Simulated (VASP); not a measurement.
Here is the system:

```yaml
crystal:
  lattice:
    - [0.00000, 2.58352, 2.58352]
    - [2.58352, 0.00000, 2.58352]
    - [2.58352, 2.58352, 0.00000]
  atoms:
    - { symbol: Li, position: [0.00000, 0.00000, 0.00000] }
    - { symbol: Cl, position: [0.50000, 0.50000, 0.50000] }
```

Level of theory: TPSS meta-GGA, VASP's PBE PAW potentials (set 64) (plane waves; VASP). Run with 520 eV cut-off, 9×9×9 Γ-centred mesh, Gaussian smearing of 0.050 eV, potentials Li_sv Cl.

Give the stress tensor in GPa (positive for a compressed cell).

```
-1.87   0.00   0.00
 0.00  -1.87   0.00
 0.00   0.00  -1.87
```
The pressure is its mean diagonal, -1.87 GPa.

The compound is LiCl in the rock salt structure. This cell is one point of a volume scan, at 1.06 of the reference volume.
